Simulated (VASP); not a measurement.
A convergence study with VASP on WSe$_{2}$ (2H layered): one setting is varied, all else stays as given below, so the limit is that of these other settings.

```yaml
crystal:
  lattice:
    - [1.64000, -2.84056, 0.00000]
    - [1.64000, 2.84056, 0.00000]
    - [0.00000, 0.00000, 12.96000]
  atoms:
    - { symbol: W, position: [0.33333, 0.66667, 0.25000] }
    - { symbol: W, position: [0.66667, 0.33333, 0.75000] }
    - { symbol: Se, position: [0.33333, 0.66667, 0.87900] }
    - { symbol: Se, position: [0.66667, 0.33333, 0.37900] }
    - { symbol: Se, position: [0.66667, 0.33333, 0.12100] }
    - { symbol: Se, position: [0.33333, 0.66667, 0.62100] }
```

Method: PBEsol GGA, VASP's PBE PAW potentials (set 64) (plane waves; VASP 6.6.1). The tightest run used: 550 eV cut-off, 17×17×4 Γ-centred mesh, Gaussian smearing of 0.050 eV, potentials W_sv Se.

**Question.** The settings run are 1×1×1 mesh; 2×2×1 mesh; 3×3×1 mesh; 4×4×1 mesh; 5×5×1 mesh; 6×6×1 mesh; 7×7×2 mesh; 8×8×2 mesh; 9×9×2 mesh; 10×10×2 mesh; 11×11×2 mesh; 12×12×3 mesh; 13×13×3 mesh; 14×14×3 mesh; 15×15×3 mesh; 16×16×4 mesh; 17×17×4 mesh. From which on does the stress (every component) stay within 0.5 GPa of the tightest run?

**Answer.** From 7×7×2 mesh on: it is off by 0.02 there and by no more than 0.5 in any finer run, while 6×6×1 mesh is off by 0.53.
```json
[
 {"setting": "1×1×1 mesh", "E (eV/atom)": "-4.2677", "pressure (GPa)": "23.42", "largest force (eV/Å)": "3.848", "irreducible k-points": "1", "difference judged (GPa)": "35.77"},
 {"setting": "2×2×1 mesh", "E (eV/atom)": "-7.3811", "pressure (GPa)": "2.82", "largest force (eV/Å)": "0.184", "irreducible k-points": "2", "difference judged (GPa)": "4.46"},
 {"setting": "3×3×1 mesh", "E (eV/atom)": "-7.7364", "pressure (GPa)": "0.29", "largest force (eV/Å)": "0.299", "irreducible k-points": "3", "difference judged (GPa)": "0.80"},
 {"setting": "4×4×1 mesh", "E (eV/atom)": "-7.7668", "pressure (GPa)": "-0.03", "largest force (eV/Å)": "0.080", "irreducible k-points": "4", "difference judged (GPa)": "0.23"},
 {"setting": "5×5×1 mesh", "E (eV/atom)": "-7.7496", "pressure (GPa)": "0.30", "largest force (eV/Å)": "0.023", "irreducible k-points": "5", "difference judged (GPa)": "0.45"},
 {"setting": "6×6×1 mesh", "E (eV/atom)": "-7.7493", "pressure (GPa)": "0.29", "largest force (eV/Å)": "0.015", "irreducible k-points": "7", "difference judged (GPa)": "0.53"},
 {"setting": "7×7×2 mesh", "E (eV/atom)": "-7.7579", "pressure (GPa)": "0.10", "largest force (eV/Å)": "0.016", "irreducible k-points": "16", "difference judged (GPa)": "0.02"},
 {"setting": "8×8×2 mesh", "E (eV/atom)": "-7.7576", "pressure (GPa)": "0.11", "largest force (eV/Å)": "0.017", "irreducible k-points": "20", "difference judged (GPa)": "0.01"},
 {"setting": "9×9×2 mesh", "E (eV/atom)": "-7.7576", "pressure (GPa)": "0.11", "largest force (eV/Å)": "0.017", "irreducible k-points": "24", "difference judged (GPa)": "0.01"},
 {"setting": "10×10×2 mesh", "E (eV/atom)": "-7.7577", "pressure (GPa)": "0.11", "largest force (eV/Å)": "0.016", "irreducible k-points": "28", "difference judged (GPa)": "0.01"},
 {"setting": "11×11×2 mesh", "E (eV/atom)": "-7.7576", "pressure (GPa)": "0.11", "largest force (eV/Å)": "0.017", "irreducible k-points": "32", "difference judged (GPa)": "0.01"},
 {"setting": "12×12×3 mesh", "E (eV/atom)": "-7.7577", "pressure (GPa)": "0.11", "largest force (eV/Å)": "0.017", "irreducible k-points": "38", "difference judged (GPa)": "0.00"},
 {"setting": "13×13×3 mesh", "E (eV/atom)": "-7.7577", "pressure (GPa)": "0.11", "largest force (eV/Å)": "0.017", "irreducible k-points": "42", "difference judged (GPa)": "0.00"},
 {"setting": "14×14×3 mesh", "E (eV/atom)": "-7.7577", "pressure (GPa)": "0.11", "largest force (eV/Å)": "0.017", "irreducible k-points": "48", "difference judged (GPa)": "0.00"},
 {"setting": "15×15×3 mesh", "E (eV/atom)": "-7.7577", "pressure (GPa)": "0.10", "largest force (eV/Å)": "0.017", "irreducible k-points": "54", "difference judged (GPa)": "0.00"},
 {"setting": "16×16×4 mesh", "E (eV/atom)": "-7.7577", "pressure (GPa)": "0.11", "largest force (eV/Å)": "0.017", "irreducible k-points": "90", "difference judged (GPa)": "0.00"},
 {"setting": "17×17×4 mesh", "E (eV/atom)": "-7.7577", "pressure (GPa)": "0.11", "largest force (eV/Å)": "0.017", "irreducible k-points": "99", "difference judged (GPa)": "0.00"}
]
```

The compound is WSe2 in the 2H layered structure. The cell was not relaxed at this level.
